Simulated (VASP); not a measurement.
# CdRu3 (Fm-3m) in VASP: relaxation of cell and atoms with PBE

Aim: the relaxation of cell and atoms of CdRu3 with PBE.

All numbers are computed with VASP 6.6.1; they aren't measurements. Logs are shortened: lines on timing, memory, paths and dates and some standing lists are left out, and cuts for length are marked.

### Step 1. The cell of the first run

The structure is cubic, space group Fm-3m (No. 225). The conventional cell has a = 6.259 Å, b = 6.259 Å, c = 6.259 Å, α = 90.00°, β = 90.00°, γ = 90.00°. Cd (site symmetry m-3m) has 14 Ru at 2.71 to 3.13 Å within 3.6 Å. Within 3.6 Å of Ru (site symmetry m-3m) lie 8 Ru at 2.71 Å and 6 Cd at 3.13 Å. Within 3.6 Å of Ru (site symmetry -43m) lie 4 Cd at 2.71 Å and 10 Ru at 2.71 to 3.13 Å.

### Step 2. Relaxation of cell and atoms, PBE

INCAR reads:

```
PREC     = Accurate       # precision mode
ENCUT    = 600            # plane-wave cutoff, eV
EDIFF    = 1E-7           # SCF threshold, eV
ISMEAR   = 0              # smearing method
SIGMA    = 0.1            # smearing width, eV
LREAL    = F              # projectors in reciprocal space
LASPH    = T              # aspherical terms in the spheres
NELM     = 100            # most SCF steps
ALGO     = Normal         # electronic algorithm
ISIF     = 3              # what is computed and relaxed
LWAVE    = F              # write WAVECAR
LCHARG   = F              # write CHGCAR
GGA      = PE             # functional
IBRION   = 2              # ionic algorithm
NSW      = 100            # ionic steps
EDIFFG   = -0.01          # ionic threshold
```

KPOINTS reads:

```
regular mesh
0
Gamma
  12 12 12
```

POSCAR reads:

```
CdRu3
1.0
    0.0000000000      3.1294728751      3.1294728751
    3.1294728751      0.0000000000      3.1294728751
    3.1294728751      3.1294728751      0.0000000000
Cd Ru
1 3
Direct
    0.0000000000      0.0000000000      0.0000000000
    0.5000000000      0.5000000000      0.5000000000
    0.2500000000      0.2500000000      0.2500000000
    0.7500000000      0.7500000000      0.7500000000
```

Potentials or basis: VASP PAW PBE potentials, release 64 (Cd, Ru_pv).

The run is started by

```sh
$ cat potpaw_PBE.64/Cd/POTCAR potpaw_PBE.64/Ru_pv/POTCAR > POTCAR
$ mpirun -np 1 vasp_std > vasp.out
```

OUTCAR:

```text
PREC = Accurate
   ENCUT = 600
   EDIFF = 1E-7
   ISMEAR = 0
   LREAL = F
   LASPH = T
   NELM = 100
   ISIF = 3
   GGA = PE
   IBRION = 2
   NSW = 100
   EDIFFG = -0.01

 ion  position               nearest neighbor table
   1  0.000  0.000  0.000-   4 2.71   4 2.71   4 2.71   3 2.71   4 2.71   3 2.71   3 2.71   3 2.71
                             2 3.13   2 3.13   2 3.13   2 3.13   2 3.13   2 3.13
   2  0.500  0.500  0.500-   3 2.71   3 2.71   3 2.71   3 2.71   4 2.71   4 2.71   4 2.71   4 2.71
                             1 3.13   1 3.13   1 3.13   1 3.13   1 3.13   1 3.13
   3  0.250  0.250  0.250-   1 2.71   1 2.71   1 2.71   1 2.71   2 2.71   2 2.71   2 2.71   2 2.71
                             4 3.13   4 3.13   4 3.13   4 3.13   4 3.13   4 3.13
   4  0.750  0.750  0.750-   2 2.71   2 2.71   2 2.71   1 2.71   2 2.71   1 2.71   1 2.71   1 2.71
                             3 3.13   3 3.13   3 3.13   3 3.13   3 3.13   3 3.13

  LATTYP: Found a face centered cubic cell.
 ALAT       =     6.2589457502

  Lattice vectors:

 A1 = (   0.0000000000,   3.1294728751,   3.1294728751)
 A2 = (   3.1294728751,   0.0000000000,   3.1294728751)
 A3 = (   3.1294728751,   3.1294728751,   0.0000000000)

Analysis of symmetry for initial positions (statically):
=====================================================================
 Subroutine PRICEL returns:
 Original cell was already a primitive cell.

 Routine SETGRP: Setting up the symmetry group for a
 face centered cubic supercell.

 Subroutine GETGRP returns: Found 48 space group operations
 (whereof 48 operations were pure point group operations)
 out of a pool of 48 trial point group operations.

The static configuration has the point symmetry O_h .

Analysis of symmetry for dynamics (positions and initial velocities):
=====================================================================
 Subroutine PRICEL returns:
 Original cell was already a primitive cell.

 Routine SETGRP: Setting up the symmetry group for a
 face centered cubic supercell.

 Subroutine GETGRP returns: Found 48 space group operations
 (whereof 48 operations were pure point group operations)
 out of a pool of 48 trial point group operations.

The dynamic configuration has the point symmetry O_h .

 Subroutine INISYM returns: Found 48 space group operations
 (whereof 48 operations are pure point group operations),
 and found     1 'primitive' translations

----------------------------------------------------------------------------------------

[... 105 lines left out ...]
   TEBEG  =    0.0;   TEEND  =   0.0 temperature during run
   PSTRESS=    0.0 pullay stress
   NELECT =      54.0000    total number of electrons
   NUPDOWN=      -1.0000    fix difference up-down
   EMIN   =  10.00;   EMAX   =-10.00  energy-range for DOS
   EFERMI =   0.00;   METHOD = LEGACY
   ISMEAR =     0;   SIGMA  =   0.10  broadening in eV -4-tet -1-fermi 0-gaus
   EFERMI_NEDOS =   21; number of points for ismear=-14 and -15
   IALGO  =     38    algorithm
   IMIX   =      4    mixing-type and parameters
     AMIX     =   0.40;   BMIX     =  1.00
     AMIX_MAG =   1.60;   BMIX_MAG =  1.00
  volume/ion in A,a.u.               =      15.32       103.41
  Fermi-wavevector in a.u.,A,eV,Ry     =   1.569368  2.965676 33.510021  2.462917
  Thomas-Fermi vector in A             =   2.671261
   LORBIT       =      0    0 simple, 1 ext, 2 COOP (PROOUT), +10 PAW based schemes
   GGA     = PE    functional components
   LHFCALC =     F    Hartree Fock is set to
   AEXX    =    0.0000 exact exchange contribution
   IVDW    =     0    specifies the selected vdW correction
   LEPSILON=     F    determine dielectric tensor
   LRPA    =     F    only Hartree local field effects (RPA)
 conjugate gradient relaxation of ions
 non-spin polarized calculation
 Gauss-broadening in eV      SIGMA  =   0.10
  energy-cutoff  :      600.00
  volume of cell :       61.30
 maximum number of plane-waves:      2085
   NGX = 17   NGY = 17   NGZ = 17

--------------------------------------- Ionic step        1  -------------------------------------------

 number of electron      54.0000000 magnetization

 Free energy of the ion-electron system (eV)
  ---------------------------------------------------
  ext. energy  EPLUGINS =         0.00000000
  ---------------------------------------------------
  free energy    TOTEN  =       -25.94984906 eV

  energy without entropy =      -25.91067504  energy(sigma->0) =      -25.93026205

------------------------ aborting loop because EDIFF is reached ----------------------------------------

  FORCE on cell =-STRESS in cart. coord.  units (eV):
  Direction    XX          YY          ZZ          XY          YZ          ZX
  --------------------------------------------------------------------------------------
  -------------------------------------------------------------------------------------
  Total        0.2013942      0.2013942      0.2013942      0.0000000      0.0000000     -0.0000000
  in kB        5.2639778      5.2639778      5.2639778      0.0000000      0.0000000     -0.0000000
  external PRESSURE =       5.2639778 kB  Pullay stress =       0.0000000 kB
[... 63 lines left out ...]
--------------------------------------- Ionic step        3  -------------------------------------------

 number of electron      53.9999999 magnetization

 Free energy of the ion-electron system (eV)
  ---------------------------------------------------
  ext. energy  EPLUGINS =         0.00000000
  ---------------------------------------------------
  free energy    TOTEN  =       -25.95009233 eV

  energy without entropy =      -25.91076895  energy(sigma->0) =      -25.93043064

 E-fermi :   9.1453     XC(G=0): -13.2430

 val. band max:        9.1380728079   @ k =   0.4167   0.0833   0.0000
 cond. band min:       9.1454612342   @ k =  -0.3333   0.1667   0.0000
 fundamental gap:      0.0073884263
 Fermi energy:         9.1452971321

 k-point     1 :       0.0000    0.0000    0.0000
  band No.  band energies     occupation
      1     -33.7875      2.00000
      2     -33.7875      2.00000
      3     -33.7875      2.00000
      4     -33.3592      2.00000
      5     -33.3592      2.00000
      6     -33.3592      2.00000
[... 829 lines left out ...]
     31      10.3144      0.00000
     32      13.4507      0.00000

 [... further k-points ...]

------------------------ aborting loop because EDIFF is reached ----------------------------------------

  FORCE on cell =-STRESS in cart. coord.  units (eV):
  Direction    XX          YY          ZZ          XY          YZ          ZX
  --------------------------------------------------------------------------------------
  -------------------------------------------------------------------------------------
  Total        0.0011026      0.0011026      0.0011026      0.0000000      0.0000000      0.0000000
  in kB        0.0287490      0.0287490      0.0287490      0.0000000      0.0000000      0.0000000
  external PRESSURE =       0.0287490 kB  Pullay stress =       0.0000000 kB
[... 19 lines left out ...]
  FREE ENERGIE OF THE ION-ELECTRON SYSTEM (eV)
  ---------------------------------------------------
  free  energy   TOTEN  =       -25.9500923347 eV

  energy  without entropy=      -25.9107689514  energy(sigma->0) =      -25.93043064

 reached required accuracy - stopping structural energy minimisation
```

Run time: 5.3 min. Hardware: 1 thread of Intel Xeon Platinum 8488C (Sapphire Rapids), shared host; peak memory 0.31 GiB.

Results:

| Item | Value |
| --- | --- |
| Free energy | -25.9501 eV |
| Relaxed volume | 15.36 Å³/atom |
| Relaxed cell | a = 4.429 Å, b = 4.429 Å, c = 4.429 Å, α = 60.00°, β = 60.00°, γ = 60.00° |
| Space group after relaxing (to 0.1 Å) | Fm-3m (No. 225) |
| Energy gained by relaxing | 0.1 meV/atom |
| Ionic steps | 3 |
| Pressure after relaxing | 0.0 GPa |
| Band gap on the k mesh | zero (bands 27 and 28 overlap by 0.80 eV) |

Step by step:
| step | energy change (eV) | largest force (eV/Å) | pressure (GPa) | volume (Å³) |
| --- | --- | --- | --- | --- |
| 1 | 0.0000 | 0.0000 | 0.53 | 61.30 |
| 2 | 0.0007 | 0.0000 | -1.01 | 61.75 |
| 3 | -0.0002 | 0.0000 | 0.00 | 61.45 |

Final structure:
```
Cd Ru
1.0
     0.00000    3.13202    3.13202
     3.13202    0.00000    3.13202
     3.13202    3.13202    0.00000
Cd Ru
1 3
Direct
  0.00000 0.00000 0.00000
  0.50000 0.50000 0.50000
  0.25000 0.25000 0.25000
  0.75000 0.75000 0.75000
```

Levels at points of the mesh, in eV from the Fermi level:
| k point | band 23 | band 24 | band 25 | band 26 | band 27 | band 28 | band 29 | band 30 | band 31 | band 32 |
| --- | --- | --- | --- | --- | --- | --- | --- | --- | --- | --- |
| (0.00, 0.00, 0.00) | -2.75 | 0.14 | 0.14 | 0.57 | 0.57 | 0.57 | 0.65 | 0.65 | 6.27 | 7.56 |
| (0.50, 0.00, 0.00) | -1.80 | -1.08 | -1.08 | -0.52 | 0.04 | 0.04 | 0.44 | 0.44 | 1.14 | 6.86 |
| (0.50, 0.50, 0.00) | -1.67 | -1.43 | -0.38 | -0.10 | 0.33 | 0.40 | 0.40 | 0.58 | 1.16 | 1.16 |
